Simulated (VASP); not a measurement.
# ZnCd3S4 (P1) in VASP: single point with PBEsol

Aim: the single point of ZnCd3S4 with PBEsol.

Everything below comes from runs of VASP 6.6.1. Logs are shortened: lines on timing, memory, paths and dates and some standing lists are left out, and cuts for length are marked.

### 1 The cell of the first run

The typed cell holds 64 atoms: a = 11.407 Å, b = 11.407 Å, c = 11.407 Å, α = 90.00°, β = 90.00°, γ = 90.00°.

### 2 Single point, PBEsol

Contents of INCAR:

```
SYSTEM = ZnCd3S4
ALGO = Normal ; EDIFF = 1E-6
ENCUT = 500 ; GGA = PS
GGA_COMPAT = .False. ; ISIF = 2
ISMEAR = -1 ; ISYM = -1
LASPH = .True. ; LCHARG = .False.
LREAL = Auto ; LWAVE = .False.
NBANDS = 326 ; NELM = 120
PREC = Accurate ; SIGMA = 0.05
```

Contents of KPOINTS:

```
explicit points
1
Reciprocal
  0.25000000   0.25000000   0.25000000 1
```

Contents of POSCAR:

```
ZnCd3S4
1.0
   11.4070119168      0.0000000000      0.0000000000
    0.0000000000     11.4070119168      0.0000000000
    0.0000000000      0.0000000000     11.4070119168
Zn Cd S
8 24 32
Direct
    0.0004150000      0.0020450000      0.9977800000
    0.4935770000      0.5017340000      0.4906230000
    0.2500320000      0.2493190000      0.0048600000
    0.2557190000      0.7451420000      0.4937850000
    0.2575900000      0.4993270000      0.2520500000
    0.7511020000      0.9995810000      0.7524300000
    0.4929730000      0.2552210000      0.2498600000
    0.4941970000      0.7445790000      0.2542600000
    0.0007900000      0.9968490000      0.5020620000
    0.0060870000      0.4986510000      0.0028140000
    0.0057680000      0.5029100000      0.4978570000
    0.5005960000      0.0026870000      0.0037080000
    0.5004670000      0.9979980000      0.4978730000
    0.4942090000      0.4968040000      0.0094430000
    0.2550350000      0.2545910000      0.4954540000
    0.2511810000      0.7513130000      0.0047340000
    0.7507230000      0.2446740000      0.9998050000
    0.7436100000      0.2513440000      0.4987290000
    0.7497000000      0.7550670000      0.0015180000
    0.7448860000      0.7507880000      0.4991660000
    0.2512530000      0.0010980000      0.2472350000
    0.2511610000      0.9996050000      0.7522640000
    0.2525370000      0.5000150000      0.7477450000
    0.7468650000      0.0003730000      0.2479000000
    0.7410590000      0.4999380000      0.2526520000
    0.7473160000      0.5015740000      0.7465120000
    0.0060200000      0.2497480000      0.2455190000
    0.0002890000      0.2460490000      0.7560940000
    0.0062510000      0.7511600000      0.2491860000
    0.0018740000      0.7547020000      0.7492120000
    0.4998480000      0.2502090000      0.7500630000
    0.5013050000      0.7502780000      0.7441830000
    0.1252430000      0.1221990000      0.1092630000
    0.1286820000      0.1277480000      0.6223740000
    0.1370900000      0.6157360000      0.1345420000
    0.1343170000      0.6349610000      0.6179630000
    0.6150270000      0.1368020000      0.1351610000
    0.6307870000      0.1154410000      0.6330160000
    0.6155150000      0.6346770000      0.1315360000
    0.6141620000      0.6144680000      0.6117960000
    0.3645160000      0.3666080000      0.1333070000
    0.3846720000      0.3830600000      0.6161380000
    0.3844120000      0.8673710000      0.1335910000
    0.3659960000      0.8679780000      0.6155170000
    0.8718900000      0.3759970000      0.1259180000
    0.8781410000      0.3740690000      0.6236900000
    0.8853750000      0.8841940000      0.1194520000
    0.8643280000      0.8806740000      0.6308830000
    0.3826580000      0.1309660000      0.3669090000
    0.3681370000      0.1329980000      0.8836740000
    0.3741650000      0.6230400000      0.3724430000
    0.3766550000      0.6264210000      0.8759240000
    0.8761680000      0.1256390000      0.3737750000
    0.8737180000      0.1091000000      0.8756710000
    0.8740110000      0.6264410000      0.3730510000
    0.8764590000      0.6243560000      0.8755610000
    0.1341090000      0.3831030000      0.3651170000
    0.1355890000      0.3672420000      0.8815820000
    0.1356570000      0.8689360000      0.3822510000
    0.1199140000      0.8814730000      0.8847440000
    0.6055440000      0.3741640000      0.3739810000
    0.6242190000      0.3764800000      0.8783020000
    0.6156870000      0.8660690000      0.3641130000
    0.6285080000      0.8832830000      0.8671450000
```

Potentials or basis: VASP PAW PBE potentials, release 64 (Zn, Cd, S).

Command:

```bash
> cat potpaw_PBE.64/Zn/POTCAR potpaw_PBE.64/Cd/POTCAR potpaw_PBE.64/S/POTCAR > POTCAR
> mpirun -np 1 vasp_std > vasp.out
```

OUTCAR:

```text
SYSTEM = ZnCd3S4
   EDIFF = 1E-6
   ENCUT = 500
   GGA = PS
   ISIF = 2
   ISMEAR = -1
   ISYM = -1
   LASPH = .True.
   LREAL = Auto
   NELM = 120
   PREC = Accurate

 ion  position               nearest neighbor table
   1  0.000  0.002  0.998-  60 2.33  47 2.34  54 2.35  33 2.35
   2  0.494  0.502  0.491-  42 2.33  40 2.34  61 2.35  51 2.36
   3  0.250  0.249  0.005-  50 2.34  58 2.34  33 2.36  41 2.38
   4  0.256  0.745  0.494-  44 2.34  59 2.34  36 2.35  51 2.38
   5  0.258  0.499  0.252-  57 2.32  35 2.33  41 2.37  51 2.38
   6  0.751  1.000  0.752-  64 2.33  48 2.33  38 2.34  54 2.34
[... 56 lines left out ...]
  63  0.616  0.866  0.364-   8 2.33  20 2.50  13 2.51  24 2.52
  64  0.629  0.883  0.867-   6 2.33  32 2.52  19 2.53  12 2.53

IMPORTANT INFORMATION: All symmetrisations will be switched off!
NOSYMM: (Re-)initialisation of all symmetry stuff for point group C_1.

----------------------------------------------------------------------------------------

                                     Primitive cell

  volume of cell :    1484.2795

  direct lattice vectors                    reciprocal lattice vectors
    11.407011917  0.000000000  0.000000000     0.087665377  0.000000000  0.000000000
     0.000000000 11.407011917  0.000000000     0.000000000  0.087665377  0.000000000
     0.000000000  0.000000000 11.407011917     0.000000000  0.000000000  0.087665377

  length of vectors
    11.407011917 11.407011917 11.407011917     0.087665377  0.087665377  0.087665377

  position of ions in fractional coordinates (direct lattice)
     0.000415000  0.002045000  0.997780000
     0.493577000  0.501734000  0.490623000
     0.250032000  0.249319000  0.004860000
     0.255719000  0.745142000  0.493785000
     0.257590000  0.499327000  0.252050000
     0.751102000  0.999581000  0.752430000
[... 56 lines left out ...]
     0.615687000  0.866069000  0.364113000
     0.628508000  0.883283000  0.867145000

  ion indices of the primitive-cell ions
   primitive index   ion index
                 1           1
                 2           2
                 3           3
                 4           4
                 5           5
                 6           6
[... 56 lines left out ...]
                63          63
                64          64

----------------------------------------------------------------------------------------

 KPOINTS: explicit points

Read explicit list of k-points.

 Found      1 k-points:

 Following reciprocal coordinates:
            Coordinates               Weight
  0.250000  0.250000  0.250000      1.000000
   k-points           NKPTS =      1   k-points in BZ     NKDIM =      1   number of bands    NBANDS=    326
   number of dos      NEDOS =    301   number of ions     NIONS =     64
   total plane-waves  NPLWV = 592704
   dimension x,y,z NGX =    84 NGY =   84 NGZ =   84
   dimension x,y,z NGXF=   168 NGYF=  168 NGZF=  168
   ions per type =               8  24  32
   NGX,Y,Z   is equivalent  to a cutoff of  12.24, 12.24, 12.24 a.u.
   NGXF,Y,Z  is equivalent  to a cutoff of  24.48, 24.48, 24.48 a.u.
 SYSTEM =  ZnCd3S4
   PREC   = accura    normal or accurate (medium, high low for compatibility)
   ISTART =      0    job   : 0-new  1-cont  2-samecut
   ICHARG =      2    charge: 1-file 2-atom 10-const
   ISPIN  =      1    spin polarized calculation?
   LNONCOLLINEAR =      F non collinear calculations
   LSORBIT =      F    spin-orbit coupling
   LASPH  =      T    aspherical Exc in radial PAW
   ENCUT  =  500.0 eV  36.75 Ry    6.06 a.u.  20.80 20.80 20.80*2*pi/ulx,y,z
   NELM   =    120;   NELMIN=  2; NELMDL= -5     # of ELM steps
   EDIFF  = 0.1E-05   stopping-criterion for ELM
   LREAL  =      T    real-space projection
   EDIFFG = 0.1E-04   stopping-criterion for IOM
   NSW    =      0    number of steps for IOM
   IBRION =     -1    ionic relax: 0-MD 1-quasi-New 2-CG
   NFREE  =      0    steps in history (QN), initial steepest desc. (CG)
   ISIF   =      2    stress and relaxation
   ISYM   =     -1    0-nonsym 1-usesym 2-fastsym
   POTIM  = 0.5000    time-step for ionic-motion
   TEBEG  =    0.0;   TEEND  =   0.0 temperature during run
   PSTRESS=    0.0 pullay stress
   NELECT =     576.0000    total number of electrons
   NUPDOWN=      -1.0000    fix difference up-down
   EMIN   =  10.00;   EMAX   =-10.00  energy-range for DOS
   EFERMI =   0.00;   METHOD = LEGACY
   ISMEAR =    -1;   SIGMA  =   0.05  broadening in eV -4-tet -1-fermi 0-gaus
   EFERMI_NEDOS =   21; number of points for ismear=-14 and -15
   IALGO  =     38    algorithm
   IMIX   =      4    mixing-type and parameters
     AMIX     =   0.40;   BMIX     =  1.00
     AMIX_MAG =   1.60;   BMIX_MAG =  1.00
  volume/ion in A,a.u.               =      23.19       156.51
  Fermi-wavevector in a.u.,A,eV,Ry     =   1.194108  2.256538 19.400478  1.425895
  Thomas-Fermi vector in A             =   2.330107
   LORBIT       =      0    0 simple, 1 ext, 2 COOP (PROOUT), +10 PAW based schemes
   GGA     = PS    functional components
   LHFCALC =     F    Hartree Fock is set to
   AEXX    =    0.0000 exact exchange contribution
   IVDW    =     0    specifies the selected vdW correction
   LEPSILON=     F    determine dielectric tensor
   LRPA    =     F    only Hartree local field effects (RPA)
 non-spin polarized calculation
  energy-cutoff  :      500.00
  volume of cell :     1484.28
 maximum number of plane-waves:     37692
 NGX is ok and might be reduce to    84
   NGX = 41   NGY = 41   NGZ = 41

 number of electron     575.9999979 magnetization

 Free energy of the ion-electron system (eV)
  ---------------------------------------------------
  ext. energy  EPLUGINS =         0.00000000
  ---------------------------------------------------
  free energy    TOTEN  =      -223.61710933 eV

  energy without entropy =     -223.61710933  energy(sigma->0) =     -223.61710933

 E-fermi :   2.4898     XC(G=0):  -9.5578

 val. band max:        1.3854527616   @ k =   0.2500   0.2500   0.2500
 cond. band min:       3.5593945382   @ k =   0.2500   0.2500   0.2500
 fundamental gap:      2.1739417766
 Fermi energy:         2.4898315916

 k-point     1 :       0.2500    0.2500    0.2500
  band No.  band energies     occupation
      1     -11.1006      2.00000
      2     -10.9879      2.00000
      3     -10.8729      2.00000
      4     -10.8263      2.00000
      5     -10.8044      2.00000
      6     -10.7371      2.00000
[... 292 lines left out ...]
    299       5.1079      0.00000
    300       5.1804      0.00000
 [bands above 300 left out]

------------------------ aborting loop because EDIFF is reached ----------------------------------------

  FORCE on cell =-STRESS in cart. coord.  units (eV):
  Direction    XX          YY          ZZ          XY          YZ          ZX
  --------------------------------------------------------------------------------------
  -------------------------------------------------------------------------------------
  Total        3.3465215      3.2729112      3.3293438     -1.0955053     -1.5720192     -1.5572346
  in kB        3.6123392      3.5328819      3.5937970     -1.1825224     -1.6968863     -1.6809273
  external PRESSURE =       3.5796727 kB  Pullay stress =       0.0000000 kB

 VOLUME and BASIS-vectors are now :
 -----------------------------------------------------------------------------
  energy-cutoff  :      500.00
  volume of cell :     1484.28
      direct lattice vectors                 reciprocal lattice vectors
    11.407011917  0.000000000  0.000000000     0.087665377  0.000000000  0.000000000
     0.000000000 11.407011917  0.000000000     0.000000000  0.087665377  0.000000000
     0.000000000  0.000000000 11.407011917     0.000000000  0.000000000  0.087665377

 POSITION                                       TOTAL-FORCE (eV/Angst)
 -----------------------------------------------------------------------------------
      0.00473      0.02333     11.38169        -0.006984      0.003007     -0.005687
      5.63024      5.72329      5.59654         0.011783     -0.001728      0.000542
      2.85212      2.84398      0.05544        -0.005826     -0.004320     -0.003169
      2.91699      8.49984      5.63261        -0.005476      0.001164      0.005163
      2.93833      5.69583      2.87514         0.003754     -0.001558     -0.006035
      8.56783     11.40223      8.58298        -0.000575      0.003647     -0.001495
[... 56 lines left out ...]
      7.02315      9.87926      4.15344        -0.015000     -0.010499     -0.012165
      7.16940     10.07562      9.89153         0.002504      0.006738     -0.004891
 -----------------------------------------------------------------------------------
    total drift:                                0.000444      0.009573     -0.023640

  FREE ENERGIE OF THE ION-ELECTRON SYSTEM (eV)
  ---------------------------------------------------
  free  energy   TOTEN  =      -223.6171093303 eV

  energy  without entropy=     -223.6171093280  energy(sigma->0) =     -223.61710933
```

Run time: 15 min. Hardware: 1 thread of Intel Xeon Platinum 8259CL at 2.50GHz (Skylake/Cascade Lake), shared host; peak memory 1.3 GiB.

What came out:

| Property | Result |
| --- | --- |
| Free energy | -223.6171 eV |
| Pressure | 0.4 GPa |
| Largest force | 0.034 eV/Å |
| Band gap on the k mesh | 2.17 eV |

Forces in eV/Å, atoms in the order of the input:
```
Zn  -0.007  0.003 -0.006
Zn   0.012 -0.002  0.001
Zn  -0.006 -0.004 -0.003
Zn  -0.005  0.001  0.005
Zn   0.004 -0.002 -0.006
Zn  -0.001  0.004 -0.001
Zn   0.008 -0.001 -0.004
Zn   0.004 -0.008 -0.006
Cd  -0.008  0.000  0.000
Cd  -0.008 -0.002 -0.008
Cd  -0.004 -0.006  0.004
Cd   0.007  0.002 -0.013
Cd   0.007  0.006  0.007
Cd   0.003 -0.004 -0.003
Cd   0.001 -0.002  0.001
Cd  -0.012  0.006 -0.006
Cd   0.008 -0.013 -0.015
Cd   0.001  0.000  0.000
Cd   0.005  0.003 -0.004
Cd   0.005  0.008  0.011
Cd  -0.006  0.009 -0.004
Cd  -0.005 -0.005  0.003
Cd  -0.010 -0.005 -0.004
Cd   0.003 -0.002 -0.007
Cd   0.002 -0.007  0.003
Cd   0.005  0.001  0.000
Cd   0.004 -0.009 -0.001
Cd  -0.007 -0.004  0.006
Cd  -0.009  0.003 -0.007
Cd  -0.006 -0.001 -0.002
Cd  -0.003 -0.010 -0.007
Cd   0.008  0.013 -0.001
S    0.003 -0.003 -0.025
S    0.005  0.004 -0.005
S    0.023 -0.012  0.019
S    0.015  0.017 -0.016
S   -0.016  0.020  0.022
S    0.013 -0.016  0.012
S   -0.014  0.017  0.015
S   -0.019 -0.018 -0.022
S   -0.019 -0.004  0.011
S    0.011  0.016 -0.001
S    0.019 -0.019  0.019
S   -0.013 -0.015 -0.012
S   -0.008  0.010  0.008
S    0.009 -0.002 -0.003
S    0.016  0.008 -0.008
S   -0.010  0.010  0.012
S    0.008  0.002 -0.010
S   -0.010  0.015  0.021
S   -0.007  0.002 -0.012
S    0.007  0.005  0.007
S    0.003  0.004  0.002
S   -0.005 -0.025  0.005
S    0.000  0.005 -0.006
S    0.002 -0.005  0.003
S    0.002  0.016 -0.007
S    0.019 -0.006  0.014
S    0.024 -0.016  0.013
S   -0.004  0.012  0.018
S   -0.028 -0.001 -0.004
S   -0.003  0.009  0.015
S   -0.015 -0.010 -0.012
S    0.003  0.007 -0.005
```

Levels at points of the mesh, in eV from the valence-band top:
| k point | band 285 | band 286 | band 287 | band 288 | band 289 | band 290 | band 291 | band 292 |
| --- | --- | --- | --- | --- | --- | --- | --- | --- |
| (0.25, 0.25, 0.25) | -0.36 | -0.27 | 0.00 | 0.00 | 2.17 | 3.08 | 3.24 | 3.26 |

Caveat: the PAW data sets were made with another functional, which shifts forces and pressure a little; a shifted mesh leaves out Γ, where band edges can lie.
